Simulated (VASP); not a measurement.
Data:

```
Mg2Si
1.0
    0.00000     3.17997     3.17997
    3.17997     0.00000     3.17997
    3.17997     3.17997     0.00000
Mg Si
2 1
Direct
  0.25000   0.25000   0.25000
  0.75000   0.75000   0.75000
  0.99607   0.00393   0.00393
```

All values below come from PBE GGA, VASP's PBE PAW potentials (set 64) (plane waves; VASP). Numerical set-up: 480 eV cut-off, 6×6×6 Γ-centred mesh, Gaussian smearing of 0.050 eV, potentials Mg Si.

Q: Estimate the energy per atom (σ→0), largest force, band gap (on the k-mesh) with the smallest direct gap where there is one.

A: 
```yaml
band gap (on the k-mesh): 0.21 eV
smallest direct gap (on the k-mesh): 1.85 eV
energy per atom (σ→0): -2.965 eV/atom
largest_force: 0.122 eV/Å
```

Only differences to runs with the same potentials and settings are physical.

The compound is Mg2Si in the antifluorite structure. This cell was strained or had an atom moved on purpose.
